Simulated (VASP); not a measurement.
Given:

```
CELL_PARAMETERS angstrom
      0.00000     3.18627     3.18627
      3.18627     0.00000     3.18627
      3.18627     3.18627     0.00000
ATOMIC_POSITIONS crystal
  Mg 0.25000 0.25000 0.25000
  Mg 0.75000 0.75000 0.75000
  Si 0.00000 0.00000 0.00000
```

Level of theory: LDA (Ceperley-Alder, Perdew-Zunger), VASP's LDA PAW potentials (set 64) (plane waves; VASP 6.6.1). Settings: 520 eV cut-off, 7×7×7 Γ-centred mesh, Gaussian smearing of 0.050 eV, potentials Mg Si.

### Question
Give the stress tensor in GPa (positive for a compressed cell).

### Answer

```
-3.13   0.00   0.00
 0.00  -3.13   0.00
 0.00   0.00  -3.13
```
The pressure is its mean diagonal, -3.13 GPa.

The compound is Mg2Si in the antifluorite structure. This cell is one point of a volume scan, at 1.06 of the reference volume.
